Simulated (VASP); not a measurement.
A convergence study with VASP on TiB2 (AlB2 type): a few settings are varied, all else stays as given below, so the limit is that of these other settings. The cell's lengths are 1 % over those of the tabulated start and one atom is moved, so it is off equilibrium.

```yaml
crystal:
  lattice:
    - [1.53015, -2.65030, 0.00000]
    - [1.53015, 2.65030, 0.00000]
    - [0.00000, 0.00000, 3.26230]
  atoms:
    - { symbol: Ti, position: [0.00000, 0.00000, 0.00000] }
    - { symbol: B, position: [0.33333, 0.66667, 0.50000] }
    - { symbol: B, position: [0.68647, 0.35313, 0.50000] }
```

All values below come from PBE GGA, VASP's PBE PAW potentials (set 64) (plane waves; VASP 6.6.1). The last row used: LREAL = Auto, 700 eV cut-off, 10×10×8 Γ-centred mesh, first-order Methfessel-Paxton smearing of 0.10 eV, potentials Ti_sv B.

| setting | E (eV/atom) | pressure (GPa) | largest force (eV/Å) | plane waves |
|---|---|---|---|---|
| ENCUT = 400, LREAL = .FALSE., PREC = Normal | -8.1227 | -6.81 | 1.030 | 494 |
| ENCUT = 500, LREAL = .FALSE., PREC = Normal | -8.1243 | -6.52 | 1.030 | 696 |
| ENCUT = 600, LREAL = .FALSE., PREC = Normal | -8.1251 | -6.55 | 1.028 | 900 |
| ENCUT = 700, LREAL = .FALSE., PREC = Normal | -8.1256 | ___ | 1.028 | 1142 |
| ENCUT = 500, LREAL = .FALSE., PREC = Accurate | -8.1243 | -6.52 | 1.030 | 696 |
| ENCUT = 600, LREAL = .FALSE., PREC = Accurate | -8.1250 | -6.55 | 1.028 | 900 |
| ENCUT = 400, LREAL = Auto, PREC = Normal | -8.1221 | -6.78 | 1.027 | 494 |
| ENCUT = 500, LREAL = Auto, PREC = Normal | -8.1249 | -6.59 | 1.030 | 696 |
| ENCUT = 600, LREAL = Auto, PREC = Normal | -8.1254 | -6.92 | 1.022 | 900 |
| ENCUT = 700, LREAL = Auto, PREC = Normal | -8.1256 | -6.50 | 1.027 | 1142 |
| ENCUT = 400, LREAL = Auto, PREC = Accurate | -8.1227 | -6.81 | 1.030 | 494 |
| ENCUT = 500, LREAL = Auto, PREC = Accurate | -8.1251 | -6.46 | 1.030 | 696 |
| ENCUT = 600, LREAL = Auto, PREC = Accurate | -8.1252 | -6.57 | 1.026 | 900 |
| ENCUT = 700, LREAL = Auto, PREC = Accurate | -8.1256 | -6.55 | 1.029 | 1142 |

With LREAL = Auto, the projection in real space makes the pressure scatter with the cut-off: at 600 eV and PREC = Normal it is -6.92 GPa, against -6.55 GPa with LREAL = .FALSE.

**Question.** What belongs in the gap?

**Answer.** 
- ENCUT = 700, LREAL = .FALSE., PREC = Normal, pressure (GPa): -6.51

Left out are rungs that failed or repeat a setting and relaxations that didn't move; long series are thinned to 24 rows.

The compound is TiB2 in the AlB2 type structure. The cell was not relaxed at this level, it is distorted from the ideal structure.
